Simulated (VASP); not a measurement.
# GW-BSE spectrum of NaCl

What does the electron-hole attraction do to the spectrum of NaCl? The cell is of the rock-salt type, one of the forms listed for this formula. The start is a cell from a database of measured crystal structures.

Program: VASP 6.6.1. Level of theory: PBE; plane waves and PAW (Cl_GW, Na_sv_GW), in the first sound run; inputs show where later runs differ. Results are calculated unless marked as measured.

The database entry behind the starting cell differs from later determinations by our own check (an axis about 0.4 % short against later determinations), so it need not match the best structure at ambient conditions.

**1. The starting structure**

The structure is cubic, space group Fm-3m (No. 225). Conventional cell: a = 5.620 Å, b = 5.620 Å, c = 5.620 Å, α = 90.00°, β = 90.00°, γ = 90.00°. Nearest to Cl lie 6 Na at 2.81 Å. Na has 6 Cl at 2.81 Å nearest. Farther neighbours and most contacts between anions are not listed.

As a file:

```cif
data_structure
_symmetry_space_group_name_H-M 'Fm-3m'
_symmetry_Int_Tables_number 225
_cell_length_a 5.6200
_cell_length_b 5.6200
_cell_length_c 5.6200
_cell_angle_alpha 90.000
_cell_angle_beta 90.000
_cell_angle_gamma 90.000
_cell_volume 177.50
loop_
_atom_site_label
_atom_site_type_symbol
_atom_site_symmetry_multiplicity
_atom_site_Wyckoff_symbol
_atom_site_fract_x
_atom_site_fract_y
_atom_site_fract_z
_atom_site_occupancy
Cl1 Cl 4 b 0.50000 0.00000 0.00000 1
Na1 Na 4 a 0.00000 0.00000 0.00000 1
```

**2. Ground state**

The orbitals come from a self-consistent PBE run with a tight EDIFF and a narrow smearing. KPOINTS_OPT adds the bands along a path, which shows whether the mesh holds the band edges.

File INCAR:

```
SYSTEM = NaCl
PREC = Accurate
ENCUT = 400
EDIFF = 1E-08
NELM = 100
ISMEAR = 0
SIGMA = 0.01
LREAL = .FALSE.
ALGO = Normal
GGA = PE
NBANDS = 14
LORBIT = 11
LWAVE = .TRUE.
LCHARG = .FALSE.
KPAR = 8
```

File POSCAR:

```
NaCl
1.0
    0.0000000000      2.8100000000      2.8100000000
    2.8100000000      0.0000000000      2.8100000000
    2.8100000000      2.8100000000      0.0000000000
Cl Na
1 1
Direct
    0.5000000000      0.5000000000      0.5000000000
    0.0000000000      0.0000000000      0.0000000000
```

File KPOINTS:

```
Automatic mesh
0
Gamma
4 4 4
0 0 0
```

File KPOINTS_OPT:

```
Line mode
12
Line-mode
Reciprocal
  0.00000000   0.00000000   0.00000000 GAMMA
  0.50000000   0.00000000   0.50000000 X

  0.50000000   0.00000000   0.50000000 X
  0.50000000   0.25000000   0.75000000 W

  0.50000000   0.25000000   0.75000000 W
  0.37500000   0.37500000   0.75000000 K

  0.37500000   0.37500000   0.75000000 K
  0.00000000   0.00000000   0.00000000 GAMMA

  0.00000000   0.00000000   0.00000000 GAMMA
  0.50000000   0.50000000   0.50000000 L

  0.50000000   0.50000000   0.50000000 L
  0.62500000   0.25000000   0.62500000 U

  0.62500000   0.25000000   0.62500000 U
  0.50000000   0.25000000   0.75000000 W

  0.50000000   0.25000000   0.75000000 W
  0.50000000   0.50000000   0.50000000 L

  0.50000000   0.50000000   0.50000000 L
  0.37500000   0.37500000   0.75000000 K

  0.62500000   0.25000000   0.62500000 U
  0.50000000   0.00000000   0.50000000 X
```

PAW data sets: Cl_GW and Na_sv_GW (PBE family, release 64).

Started as:

```
$ mpirun -np 8 vasp_std
```

What it wrote:

```text
[banner, memory and clock lines left out]
running    8 mpi-ranks, on    1 nodes
 distrk:  each k-point on    1 cores,    8 groups
 distr:  one band on    1 cores,    1 groups

 POSCAR found type information on POSCAR ClNa
 POSCAR found :  2 types and       2 ions
|                                                                             |
|           W    W    AA    RRRRR   N    N  II  N    N   GGGG   !!!           |
|           W    W   A  A   R    R  NN   N  II  NN   N  G    G  !!!           |
|           W    W  A    A  R    R  N N  N  II  N N  N  G       !!!           |
|           W WW W  AAAAAA  RRRRR   N  N N  II  N  N N  G  GGG   !            |
|           WW  WW  A    A  R   R   N   NN  II  N   NN  G    G                |
|           W    W  A    A  R    R  N    N  II  N    N   GGGG   !!!           |
|                                                                             |
|     For optimal performance we recommend to set                             |
|       NCORE = 2 up to number-of-cores-per-socket                            |
|     NCORE specifies how many cores store one orbital (NPAR=cpu/NCORE).      |
|     This setting can greatly improve the performance of VASP for DFT.       |
|     The default, NCORE=1 might be grossly inefficient on modern             |
|     multi-core architectures or massively parallel machines. Do your        |
|     Unfortunately you need to use the default for GW and RPA                |
|     calculations (for HF NCORE is supported but not extensively tested      |
|     yet).                                                                   |
|                                                                             |

 LDA part: xc-table for (Slater+PW92), standard interpolation
 POSCAR, INCAR and KPOINTS ok, starting setup
 FFT: planning ... GRIDC
 FFT: planning ... GRID_SOFT
 FFT: planning ... GRID
 WAVECAR not read
 entering main loop
       N       E                     dE             d eps       ncg     rms          rms(c)
DAV:   1     0.118091457507E+03    0.11809E+03   -0.65767E+03   224   0.880E+02
DAV:   2    -0.304373950629E+01   -0.12114E+03   -0.11320E+03   266   0.283E+02
DAV:   3    -0.881182968291E+01   -0.57681E+01   -0.57270E+01   284   0.605E+01
DAV:   4    -0.897668170786E+01   -0.16485E+00   -0.16471E+00   320   0.107E+01
DAV:   5    -0.898341704483E+01   -0.67353E-02   -0.67347E-02   284   0.216E+00    0.159E+00
DAV:   6    -0.884954670655E+01    0.13387E+00   -0.18180E-01   296   0.344E+00    0.760E-01
DAV:   7    -0.884257579094E+01    0.69709E-02   -0.53498E-02   310   0.152E+00    0.401E-01
DAV:   8    -0.884806312435E+01   -0.54873E-02   -0.79973E-03   248   0.874E-01    0.486E-02
DAV:   9    -0.884808844400E+01   -0.25320E-04   -0.20645E-04   284   0.169E-01    0.231E-02
DAV:  10    -0.884816221047E+01   -0.73766E-04   -0.74024E-05   254   0.573E-02    0.235E-03
DAV:  11    -0.884816383300E+01   -0.16225E-05   -0.28570E-06   278   0.135E-02    0.117E-03
DAV:  12    -0.884816414223E+01   -0.30923E-06   -0.63518E-07   278   0.578E-03    0.114E-03
DAV:  13    -0.884816405648E+01    0.85753E-07   -0.96640E-08   272   0.297E-03    0.561E-05
DAV:  14    -0.884816402683E+01    0.29643E-07   -0.21922E-09   196   0.468E-04    0.211E-05
DAV:  15    -0.884816402341E+01    0.34204E-08   -0.54118E-10   148   0.321E-04
   1 F= -.88481640E+01 E0= -.88481640E+01  d E =-.247668E-19
 Start KPOINTS_OPT (optional k-point list driver)
k-point batch [1-8\120]
       N       E                     dE             ncg
DAV:   1    -0.106092679967E+04   -0.20125E+04      224
DAV:   2    -0.206176864037E+04   -0.10008E+04      272
DAV:   3    -0.210790032283E+04   -0.46132E+02      302
DAV:   4    -0.210912409519E+04   -0.12238E+01      312
DAV:   5    -0.210913403107E+04   -0.99359E-02      284
DAV:   6    -0.210913448152E+04   -0.45045E-03      318
DAV:   7    -0.210913448523E+04   -0.37080E-05      296
DAV:   8    -0.210913448533E+04   -0.99362E-07      306
DAV:   9    -0.210913448533E+04   -0.13415E-08      232
[...]
k-point batch [113-120\120]
       N       E                     dE             ncg
DAV:   1    -0.117549193960E+04   -0.55569E+04      230
DAV:   2    -0.209455919802E+04   -0.91907E+03      266
DAV:   3    -0.213512172776E+04   -0.40563E+02      284
DAV:   4    -0.213627840744E+04   -0.11567E+01      334
DAV:   5    -0.213629214457E+04   -0.13737E-01      296
DAV:   6    -0.213629303415E+04   -0.88958E-03      354
DAV:   7    -0.213629304130E+04   -0.71510E-05      296
DAV:   8    -0.213629304151E+04   -0.20333E-06      354
DAV:   9    -0.213629304151E+04   -0.20000E-08      232
 writing wavefunctions
```

Wall time 11 s (8 MPI ranks of Intel Xeon Platinum 8488C (Sapphire Rapids), shared host); peak memory 1.3 GiB.

The logs omit lines about the potential files and the build; timing stands in the text.

From OUTCAR (step 2):

```text
ion  position               nearest neighbor table
   1  0.500  0.500  0.500-
   2  0.000  0.000  0.000-

  LATTYP: Found a face centered cubic cell.
 ALAT       =     5.6200000000

 Subroutine GETGRP returns: Found 48 space group operations
 (whereof 48 operations were pure point group operations)

The static configuration has the point symmetry O_h .

 Found      8 irreducible k-points:

   k-points           NKPTS =      8   k-points in BZ     NKDIM =      8   number of bands    NBANDS=     14

   dimension x,y,z NGX =    28 NGY =   28 NGZ =   28
   dimension x,y,z NGXF=    56 NGYF=   56 NGZF=   56

   ENCUT  =  400.0 eV  29.40 Ry    5.42 a.u.   6.48  6.48  6.48*2*pi/ulx,y,z

   NELECT =      16.0000    total number of electrons

 k-points in reciprocal lattice and weights: Automatic mesh
   0.00000000  0.00000000  0.00000000       0.016
   0.25000000  0.00000000  0.00000000       0.125
   0.50000000  0.00000000  0.00000000       0.062
   0.25000000  0.25000000  0.00000000       0.094
   0.50000000  0.25000000  0.00000000       0.375
  -0.25000000  0.25000000  0.00000000       0.188
   0.50000000  0.50000000  0.00000000       0.047
  -0.25000000  0.50000000  0.25000000       0.094

 average (electrostatic) potential at core
       1 -84.2139       2 -55.7859

 E-fermi :  -0.8123

 k-point     1 :       0.0000    0.0000    0.0000
  band No.  band energies     occupation
    ...
      4     -21.6731      2.00000
      5     -13.5558      2.00000
      6      -0.8730      2.00000
      7      -0.8730      2.00000
      8      -0.8730      2.00000
      9       4.2815      0.00000
     10      10.1751      0.00000
     11      10.1751      0.00000
     12      10.1751      0.00000
     13      12.2617      0.00000
    ...

 k-point     2 :       0.2500    0.0000    0.0000
  band No.  band energies     occupation
    ...
      4     -21.6749      2.00000
      5     -13.3884      2.00000
      6      -1.9850      2.00000
      7      -1.0117      2.00000
      8      -1.0117      2.00000
      9       5.7544      0.00000
     10       9.1314      0.00000
     11      10.4585      0.00000
     12      10.4585      0.00000
     13      12.2570      0.00000
    ...

 k-point     3 :       0.5000    0.0000    0.0000
  band No.  band energies     occupation
    ...
      4     -21.6757      2.00000
      5     -13.2109      2.00000
      6      -2.8255      2.00000
      7      -1.1421      2.00000
      8      -1.1421      2.00000
      9       6.4052      0.00000
     10       9.8502      0.00000
     11      10.0443      0.00000
     12      10.0443      0.00000
     13      14.2147      0.00000
    ...

  Total        0.0220800      0.0220800      0.0220800     -0.0000000     -0.0000000      0.0000000
  in kB        0.7971872      0.7971872      0.7971872     -0.0000000     -0.0000000      0.0000000
  external PRESSURE =       0.7971872 kB  Pullay stress =       0.0000000 kB

  energy-cutoff  :      400.00
  volume of cell :       44.38
      direct lattice vectors                 reciprocal lattice vectors
     0.000000000  2.810000000  2.810000000    -0.177935943  0.177935943  0.177935943
     2.810000000  0.000000000  2.810000000     0.177935943 -0.177935943  0.177935943
     2.810000000  2.810000000  0.000000000     0.177935943  0.177935943 -0.177935943

 POSITION                                       TOTAL-FORCE (eV/Angst)
 -----------------------------------------------------------------------------------
      2.81000      2.81000      2.81000         0.000000      0.000000      0.000000
      0.00000      0.00000      0.00000        -0.000000     -0.000000     -0.000000
 -----------------------------------------------------------------------------------
    total drift:                                0.000000      0.000000      0.000000

  FREE ENERGIE OF THE ION-ELECTRON SYSTEM (eV)
  ---------------------------------------------------
  free  energy   TOTEN  =        -8.8481640234 eV

  energy  without entropy=       -8.8481640234  energy(sigma->0) =       -8.84816402

 total charge
# of ion       s       p       d       tot
------------------------------------------
    1        1.569   3.538   0.002   5.109
    2        2.002   5.984   0.016   8.002
--------------------------------------------------
tot          3.571   9.522   0.018  13.111

[... 3 further parts left out ...]
```

Numbers from this step:

```yaml
free_energy_toten: -8.848 eV
fermi_energy: -0.8123 eV
pressure: 0.07972 GPa
least_gap_on_mesh_and_path: 5.155 eV
least_direct_gap_on_mesh_and_path: 5.155 eV
```

The highest empty bands on the path are converged less tightly, to about 0.1 eV. Electronic bands along the path, in eV, zero at the valence-band top; v1 is the highest filled band, c1 the lowest empty one:

| point | v3 | v2 | v1 | c1 | c2 | c3 | c4 |
| --- | --- | --- | --- | --- | --- | --- | --- |
| Γ | 0.00 | 0.00 | 0.00 | 5.15 | 11.05 | 11.05 | 11.05 |
| 0.45 of the way | -0.96 | -0.28 | -0.28 | 6.90 | 9.28 | 11.04 | 12.19 |
| X | -1.69 | -0.61 | -0.61 | 7.56 | 8.04 | 11.40 | 14.88 |
| 0.45 of the way | -1.58 | -0.77 | -0.68 | 7.99 | 8.45 | 10.97 | 12.94 |
| W | -1.21 | -1.21 | -0.76 | 8.85 | 9.70 | 9.70 | 11.37 |
| 0.55 of the way | -1.38 | -1.12 | -0.61 | 8.51 | 9.12 | 10.36 | 12.02 |
| K | -1.43 | -1.13 | -0.50 | 8.24 | 9.04 | 10.59 | 12.74 |
| 0.45 of the way | -1.33 | -0.56 | -0.19 | 7.59 | 9.64 | 10.55 | 11.79 |
| Γ | 0.00 | 0.00 | 0.00 | 5.15 | 11.05 | 11.05 | 11.05 |
| 0.45 of the way | -0.98 | -0.12 | -0.12 | 6.46 | 10.05 | 11.36 | 11.36 |
| L | -1.95 | -0.27 | -0.27 | 7.28 | 10.72 | 10.92 | 10.92 |
| 0.55 of the way | -1.70 | -0.76 | -0.37 | 8.18 | 9.67 | 10.37 | 11.66 |
| U | -1.43 | -1.13 | -0.50 | 8.24 | 9.04 | 10.59 | 12.74 |
| 0.55 of the way | -1.36 | -1.12 | -0.65 | 8.61 | 9.17 | 10.26 | 11.85 |
| W | -1.21 | -1.21 | -0.76 | 8.85 | 9.70 | 9.70 | 11.37 |
| 0.45 of the way | -1.63 | -0.84 | -0.45 | 8.50 | 9.44 | 10.20 | 11.77 |
| L | -1.95 | -0.27 | -0.27 | 7.28 | 10.72 | 10.92 | 10.92 |
| 0.45 of the way | -1.78 | -0.63 | -0.35 | 7.97 | 9.88 | 10.50 | 11.45 |
| K | -1.43 | -1.13 | -0.50 | 8.24 | 9.04 | 10.59 | 12.74 |
| jump to U | -1.43 | -1.13 | -0.50 | 8.24 | 9.04 | 10.59 | 12.74 |
| 0.45 of the way | -1.61 | -0.80 | -0.57 | 7.83 | 8.37 | 11.10 | 13.61 |
| X | -1.69 | -0.61 | -0.61 | 7.56 | 8.04 | 11.40 | 14.88 |

Of the projections kept (Cl, Na), the largest for each band there; the rest of the weight can lie on other orbitals:

```
point       v3       v2       v1       c1       c2       c3       c4
    Γ  Cl 0.99  Cl 0.99  Cl 0.99  Cl 0.85  Cl 0.79  Cl 0.79  Cl 0.79
    X  Cl 0.95  Cl 0.97  Cl 0.97  Cl 0.70  Cl 0.73  Cl 0.81  Cl 0.50
    W  Cl 0.96  Cl 0.96  Cl 0.99  Cl 0.78  Cl 0.83  Cl 0.83  Na 0.52
    K  Cl 0.95  Cl 0.98  Cl 0.98  Cl 0.64  Cl 0.85  Cl 0.83  Cl 0.60
    Γ  Cl 0.99  Cl 0.99  Cl 0.99  Cl 0.85  Cl 0.79  Cl 0.79  Cl 0.79
    L  Cl 0.98  Cl 0.99  Cl 0.99  Cl 0.60  Cl 0.90  Cl 0.58  Cl 0.58
```

The electronic bands as a text plot (rows in eV, shown from -2.0 to 10.9 only):

```
   10.6 |++  +++    +   ++   +  ++ ++   +++++  ++     +++++  ++
   10.1 |  +         + +  + +  +     +++   ++++  +  +++   +++
    9.6 |   +        ++   +++++              +   +++ +     ++
    9.0 |    +      ++++++                    +++ +++        +
    8.5 |     ++   ++  +++++                 +++++          ++++
    8.0 |      +++++        +               +        ++   ++  +++
    7.4 |    ++ +++          +          ++++           +++      +
    6.9 |                     +       ++
    6.4 |   +                        +
    5.8 |  +                   ++   +
    5.3 |++                      +++
    4.8 |
    4.2 |
    3.7 |
    3.1 |
    2.6 |
    2.1 |
    1.5 |
    1.0 |
    0.5 |
   -0.1 |****              *****************           ****
   -0.6 |  **************** ****    **     *************  *******
   -1.1 |    **     ******** **       *      ********       ***
   -1.7 |      ******   *****          *********    ********* ***
         Γ       X    W  K        Γ      L     U  W     L   K|U X
```

The cell has a gap of 5.15 eV on mesh and path.

**3. Empty bands**

The next step needs empty bands that the ground-state run didn't converge, so the Hamiltonian is diagonalised exactly for NBANDS bands, in a single step. LOPTICS writes the k-derivatives of the orbitals (WAVEDER), which give the long-wavelength limit of the screening.

File INCAR:

```
SYSTEM = NaCl
PREC = Accurate
ENCUT = 400
ISMEAR = 0
SIGMA = 0.01
LREAL = .FALSE.
GGA = PE
NBANDS = 104
ALGO = Exact
NELM = 1
LWAVE = .TRUE.
LCHARG = .FALSE.
LOPTICS = .TRUE.
NEDOS = 1000
CSHIFT = 0.1
```

POSCAR is that of step 2.

KPOINTS is that of step 2.

Started as:

```
$ mpirun -np 8 vasp_std
```

What it wrote:

```text
[banner, memory and clock lines left out]
running    8 mpi-ranks, on    1 nodes
 distrk:  each k-point on    8 cores,    1 groups
 distr:  one band on    1 cores,    8 groups

 POSCAR found type information on POSCAR ClNa
 POSCAR found :  2 types and       2 ions
 [... a notice as in an earlier step ...]

 LDA part: xc-table for (Slater+PW92), standard interpolation
 found WAVECAR, reading the header
  number of bands has changed, file:    14 present:   104
  trying to continue reading WAVECAR, but it might fail
 POSCAR, INCAR and KPOINTS ok, starting setup
 FFT: planning ... GRIDC
 FFT: planning ... GRID_SOFT
 FFT: planning ... GRID
 reading WAVECAR
 random initialization beyond band           14
 the WAVECAR file was read successfully
 initial charge from wavefunction
 entering main loop
       N       E                     dE             d eps       ncg     rms          rms(c)
DIA:   1    -0.884816402608E+01   -0.88482E+01    0.00000E+00     0   0.000E+00
   1 F= -.88481640E+01 E0= -.88481640E+01  d E =-.403307E-46
 writing wavefunctions
 optical routines
 imaginary and real dielectric function
 recalculating local potential from charge density
 direction            1
 direction            2
 direction            3
```

It took 5.8 s on 8 MPI ranks; peak memory 1.1 GiB; 40 s of CPU time.

From OUTCAR (step 3):

```text
The static configuration has the point symmetry O_h .

 Found      8 irreducible k-points:

   k-points           NKPTS =      8   k-points in BZ     NKDIM =      8   number of bands    NBANDS=    104

   NELECT =      16.0000    total number of electrons

 E-fermi :  -0.7737

  Total        0.0215070      0.0215070      0.0215070     -0.0000000      0.0000000     -0.0000000
  in kB        0.7764993      0.7764993      0.7764993     -0.0000000      0.0000000     -0.0000000
  external PRESSURE =       0.7764993 kB  Pullay stress =       0.0000000 kB

 POSITION                                       TOTAL-FORCE (eV/Angst)
 -----------------------------------------------------------------------------------
      2.81000      2.81000      2.81000         0.000000     -0.000000      0.000000
      0.00000      0.00000      0.00000        -0.000000      0.000000     -0.000000
 -----------------------------------------------------------------------------------
    total drift:                                0.000000      0.000000      0.000000

  FREE ENERGIE OF THE ION-ELECTRON SYSTEM (eV)
  ---------------------------------------------------
  free  energy   TOTEN  =        -8.8481640261 eV

  energy  without entropy=       -8.8481640261  energy(sigma->0) =       -8.84816403

 plasma frequency squared (from intraband transitions) (eV^2)
  --------------------------------------------------------------------------------------
       0.000       0.000      -0.000
       0.000       0.000      -0.000
       0.000      -0.000       0.000

[... 14 parts as in an earlier step ...]
```

The gap is read on the k-mesh alone, so it is an upper bound where the band edges lie off the mesh.

A gap read on the k-mesh alone can miss the band edges.

Numbers from this step:

| Property | Result |
| --- | --- |
| gap on the k-mesh | 5.155 eV |
| least direct gap on the k-mesh | 5.155 eV |

WAVECAR now holds 104 bands for 16 electrons. Its independent-particle dielectric tensor has xx, yy, zz = 2.8, 2.8, 2.8 on this mesh, which isn't tested for convergence in mesh or bands and lacks local fields.

[end of part 1 of 3]

[Lines on the potential files, build, host, timing and source positions are cut from VASP's logs without a mark.]

[Logs are printed without paths, hosts, clocks, repeated set-up lines and the standing remarks that a program may print on its own settings, such as how far it seeks lower states.]

[Hosts, paths, dates, database ids (printed as entryN), source tags and the programs' standing remarks are cut or masked in the printed files.]

[Pressures printed for these runs are not shown converged in the cutoff: they can be off by several GPa and have the wrong sign.]

[In band tables of VASP the shares of atoms and orbitals are scaled to a sum of 1 inside the atoms' spheres.]
